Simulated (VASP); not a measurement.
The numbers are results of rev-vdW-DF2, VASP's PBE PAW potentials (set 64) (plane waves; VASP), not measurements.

VASP ran on this input.

**POSCAR**
```
GdN
1.0
  0.0000000000   2.4770096033   2.4770096033
  2.4770096033   0.0000000000   2.4770096033
  2.4770096033   2.4770096033   0.0000000000
Gd N
1 1
Cartesian
  0.0000000000   0.0000000000   0.0000000000
  2.4770096033   2.4770096033   2.4770096033
```

KPOINTS:
```
Automatic mesh
0
gamma
  11 11 11
```

### INCAR
```
! general
SYSTEM  =GdN
PREC    =Accurate
ENCUT   =520
LREAL   =.False.   ! projection in real space or not
LASPH   =.True.

! electronic loop
EDIFF   =1E-6   ! SCF stop (eV)
NELM    =100   ! most electronic steps
ALGO    =Normal   ! blocked Davidson
LMAXMIX =6   ! l cut-off of mixed one-centre charges

! smearing
ISMEAR  =1   ! Methfessel-Paxton
SIGMA   =0.1

! functional
GGA     =MK
LUSE_VDW=.True.
AGGAC   =0.0
PARAM1  =0.1234568
PARAM2  =0.7114
ZAB_VDW =-1.8867

! ions
IBRION  =2   ! conjugate gradients
NSW     =60   ! most ionic steps
ISIF    =3   ! ions, shape and volume
EDIFFG  =-0.01

! output
LWAVE   =.False.
LCHARG  =.False.
```

POTCAR, in this order: Gd_3 N (PBE.64 set). Program: vasp_std.

The run wrote:

OSZICAR:
```
       N       E                     dE             d eps       ncg     rms          rms(c)
DAV:   1     0.484248983494E+02    0.48425E+02   -0.68578E+03  1240   0.119E+03
DAV:   2    -0.123041169992E+02   -0.60729E+02   -0.56850E+02  1612   0.239E+02
DAV:   3    -0.153855717404E+02   -0.30815E+01   -0.30344E+01  1650   0.433E+01
DAV:   4    -0.154296066058E+02   -0.44035E-01   -0.43968E-01  1555   0.478E+00
DAV:   5    -0.154301862148E+02   -0.57961E-03   -0.57934E-03  1636   0.456E-01    0.276E+01
DAV:   6    -0.132631722305E+02    0.21670E+01   -0.19746E+01  1433   0.268E+01    0.254E+01
DAV:   7    -0.130579294146E+02    0.20524E+00   -0.15154E+00  1411   0.811E+00    0.174E+01
DAV:   8    -0.130570900083E+02    0.83941E-03   -0.13763E-01  1358   0.381E+00    0.587E+00
DAV:   9    -0.130518424801E+02    0.52475E-02   -0.14718E-02  1496   0.101E+00    0.380E-01
DAV:  10    -0.130520613051E+02   -0.21882E-03   -0.58934E-04  1675   0.205E-01    0.353E-01
DAV:  11    -0.130520365452E+02    0.24760E-04   -0.14033E-04  1519   0.812E-02    0.183E-02
DAV:  12    -0.130520374582E+02   -0.91307E-06   -0.63177E-06  1549   0.222E-02
   1 F= -.13052037E+02 E0= -.13052037E+02  d E =-.130520E+02
```

**OUTCAR**
```
------------------------ aborting loop because EDIFF is reached ----------------------------------------
  FORCE on cell =-STRESS in cart. coord.  units (eV):
  Direction    XX          YY          ZZ          XY          YZ          ZX
  --------------------------------------------------------------------------------------
  Total       -0.0108228     -0.0108228     -0.0108228     -0.0000000     -0.0000000     -0.0000000
  in kB       -0.5704739     -0.5704739     -0.5704739     -0.0000000     -0.0000000     -0.0000000
  external PRESSURE =      -0.5704739 kB  Pullay stress =       0.0000000 kB
  volume of cell :       30.40
      direct lattice vectors                 reciprocal lattice vectors
     0.000000000  2.477009603  2.477009603    -0.201856303  0.201856303  0.201856303
     2.477009603  0.000000000  2.477009603     0.201856303 -0.201856303  0.201856303
     2.477009603  2.477009603  0.000000000     0.201856303  0.201856303 -0.201856303
 POSITION                                       TOTAL-FORCE (eV/Angst)
 -----------------------------------------------------------------------------------
      0.00000      0.00000      0.00000        -0.000000     -0.000000     -0.000000
      2.47701      2.47701      2.47701         0.000000      0.000000      0.000000
 -----------------------------------------------------------------------------------
    total drift:                                0.000000      0.000000      0.000000
  FREE ENERGIE OF THE ION-ELECTRON SYSTEM (eV)
  ---------------------------------------------------
  free  energy   TOTEN  =       -13.0520374582 eV

  energy  without entropy=      -13.0520375501  energy(sigma->0) =      -13.05203749

 reached required accuracy - stopping structural energy minimisation
```
(Selected blocks of OUTCAR.)

### OUTCAR
```
 val. band max:        3.8071212202   @ k =   0.0909   0.0909   0.0000

 cond. band min:       3.9449662824   @ k =   0.4545   0.4545   0.0000


 Fermi energy:         3.9248308599

 k-point     1 :       0.0000    0.0000    0.0000
  band No.  band energies     occupation
      1     -15.7386      2.00000
      2     -15.7386      2.00000
      3     -15.7386      2.00000
      4      -8.8627      2.00000
      5       3.9690      0.32765
      6       3.9690      0.32765
      7       3.9690      0.32765
      8       6.9592      0.00000
      9       6.9592      0.00000
     10       6.9592      0.00000
     11       7.8158      0.00000

 k-point     2 :       0.0909    0.0000    0.0000
  band No.  band energies     occupation
      1     -15.8679      2.00000
      2     -15.7468      2.00000
      3     -15.7468      2.00000
      4      -8.6930      2.00000
      5       3.4206      2.00000
      6       3.6652      2.00149
      7       3.6652      2.00149
      8       7.0292      0.00000
      9       7.1770      0.00000
     10       7.1770      0.00000
     11       8.3349      0.00000

 k-point     3 :       0.1818    0.0000    0.0000
  band No.  band energies     occupation
      1     -16.1899      2.00000
      2     -15.7687      2.00000
      3     -15.7687      2.00000
      4      -8.2581      2.00000
      5       2.3326      2.00000
      6       3.0220      2.00000
      7       3.0220      2.00000
      8       7.2266      0.00000
      9       7.7663      0.00000
     10       7.7663      0.00000
     11       9.4646      0.00000

 k-point     4 :       0.2727    0.0000    0.0000
  band No.  band energies     occupation
      1     -16.5687      2.00000
      2     -15.7972      2.00000
      3     -15.7972      2.00000
      4      -7.7173      2.00000
      5       1.2459      2.00000
      6       2.3798      2.00000
      7       2.3798      2.00000
      8       7.6970      0.00000
      9       8.6335      0.00000
...
```

The 4f electrons are frozen in the core of the lanthanide potential, so 4f levels, which can set the real gap, and their magnetism are missing.

The compound is GdN in the rock salt structure. It was relaxed first. The start is the result of an earlier pass.
